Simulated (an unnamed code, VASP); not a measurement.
**One calculation of InPCl2, two programs**

```xyz
4
Lattice="4.2533 0.0000 0.0000 -2.1266 3.6835 0.0000 0.0000 0.0000 34.5200" Properties=species:S:1:pos:R:3 pbc="T T T"
In    0.0000    2.4556   16.4305
P     2.1266    1.2278   15.6143
Cl    0.0000    2.4556   18.7635
Cl    2.1266    1.2278   13.5417
```

The cell was built by a generator and needn't be a form met in nature.

Alike in both runs: functional PBE; dispersion D3(BJ); k mesh 6 × 6 × 1; occupations gaussian, width 0.1 eV; no spin polarisation.

The unnamed code relaxed the structure, and its values are those at the end. VASP's run is a single point on that final structure, the one shown.

|  | VASP | unnamed code |
| --- | --- | --- |
| version | VASP 6.6.1 | unnamed code |
| potentials or method | VASP PAW PBE potentials, release 64 (In_d, P, Cl) | scalar-relativistic, plane waves, PAW |
| plane-wave cutoff (eV) | 520 | 420 |
| valence electrons in the cell | 32 | 32 |

The unnamed code gave:

```
gap on the k mesh at the Fermi level (eV) : 1.25
least direct gap on the mesh (eV)         : 1.25
rms of the force components (eV/Å)        : 0.003
```

Problem. Which values does VASP return?

Solution. gap on the k mesh at the Fermi level (eV): 1.25; least direct gap on the mesh (eV): 1.25; rms of the force components (eV/Å): 0.037.

The functional is the same, so the differences come from potentials, cutoffs and numerics. The unnamed code warned: «slab_cell_height_set».

Caveats: spin-orbit coupling is left out, which moves the levels of the heavy elements.
